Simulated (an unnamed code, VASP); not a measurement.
**One calculation of TlPd, two programs**

The input INCAR:

```
  PREC = Accurate
  ENCUT = 520
  EDIFF = 1E-7
  ISMEAR = -5
  SIGMA = 0.1
  LREAL = F
  LASPH = T
  NELM = 60
  ALGO = Fast
  ISIF = 2
  LWAVE = F
  LCHARG = T
  GGA = PE
  LELF = T
  LVHAR = T
  NBANDS = 18
```

File KPOINTS:

```
Automatic mesh
0
Gamma
  6 6 5
```

File POSCAR:

```
TlPd
1.0
    3.1522810000      0.0000000000      0.0000000000
    0.0000000000      3.1522810000      0.0000000000
    0.0000000000      0.0000000000      3.7805300000
Tl Pd
1 1
Direct
    0.0000000000      0.0000000000      0.0000000000
    0.5000000000      0.5000000000      0.5000000000
```

Input for the unnamed code:

```yaml
crystal:
  lattice:
    - [3.152281, 0.0, 0.0]
    - [0.0, 3.152281, 0.0]
    - [0.0, 0.0, 3.78053]
  atoms:
    - { symbol: Tl, position: [0.0, 0.0, 0.0] }
    - { symbol: Pd, position: [0.5, 0.5, 0.5] }
  symmetry: { tolerance: 0.0003 }
kpoints:
  mp_grid: { grid: [6, 6, 5], shift: [0, 0, 0] }
magnetization:
  spin_polarized: false
scf:
  occupations: { method: tetrahedron }
  eigensolver: { kind: davidson }
  convergence: { dr2_threshold: 1.0e-09 }
hamiltonian:
  pseudopotentials: { kind: paw }
  xc: pbe
basis:
  ecutwfc: 420
output:
  forces: true
  stress: true
  eigenvalues: true
```

The cell was built by a generator and needn't be a form met in nature.

Alike in both runs: task single point; functional PBE; k mesh 6 × 6 × 5; occupations tetrahedron; no spin polarisation.

|  | VASP | unnamed code |
| --- | --- | --- |
| version | VASP 6.6.1 | unnamed code |
| potentials or method | VASP PAW PBE potentials, release 64 (Tl_d, Pd) | PAW plane waves |
| plane-wave cutoff (eV) | 520 | 420 |
| valence electrons in the cell | 23 | 31 |

|  | VASP | unnamed code | unnamed code less VASP |
| --- | --- | --- | --- |
| gap on the k mesh at the Fermi level (eV) | none | none | - |
| pressure (GPa) | 5.2 | 5.3 | +0.03 |
| largest component of the traceless stress (GPa) | 1.29 | 1.33 | +0.041 |

A gap of «none» marks a metal or a gap that the smearing closes. The two sets of potentials don't hold the same shells in valence. The unnamed code warned: «band_table_not_solved_further».

Caveats: tetrahedron occupations give inexact forces and stress in metals. The runs have no spin-orbit coupling, so splittings on Tl are missing.
